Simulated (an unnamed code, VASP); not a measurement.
**Al5C: VASP beside the unnamed code**

```xyz
6
Lattice="0.0000 3.6595 3.6595 3.6595 0.0000 3.6595 3.6595 3.6595 0.0000" Properties=species:S:1:pos:R:3 pbc="T T T"
Al    5.4893    5.4893    5.4893
Al    4.5737    4.5737    2.7453
Al    4.5737    2.7453    4.5737
Al    2.7453    4.5737    4.5737
Al    2.7453    2.7453    2.7453
C     0.0000    0.0000    0.0000
```

Change from the starting cell: species swapped into the HoCu5 type (F-43m, No. 216).

Alike in both runs: functional PBE; k mesh 10 × 10 × 10; occupations gaussian, width 0.1 eV; no spin polarisation.

The unnamed code relaxed the structure, and its values are those at the end. VASP's run is a single point on that final structure, the one shown.

```csv
,VASP,unnamed code
version,VASP 6.6.1,unnamed code
potentials or method,"VASP PAW PBE potentials, release 64 (Al, C)","scalar-relativistic, plane waves, PAW"
plane-wave cutoff (eV),520,420
valence electrons in the cell,19,19
```

```tsv
	VASP	unnamed code	unnamed code less VASP
gap on the k mesh at the Fermi level (eV)	none	none	-
pressure (GPa)	0.0	0.0	+0.02
```

A gap of «none» marks a metal or a gap that the smearing closes. The functional is the same, so the differences come from potentials, cutoffs and numerics.

Time and hardware:

- unnamed code: 10 s of wall time on 1 thread of an AMD EPYC 9R45 (Zen 5), started by `dft run input.yaml --threads 1 --pin off --max-ram 2048MiB --backend cpu --events-out ev --progress --plain --runs-dir out`.

Each run was timed once on a host shared with other jobs, which can slow it. The unnamed code's time covers its whole relaxation, of 4 steps. The unnamed code was a development build. These times show the scale of the cost.
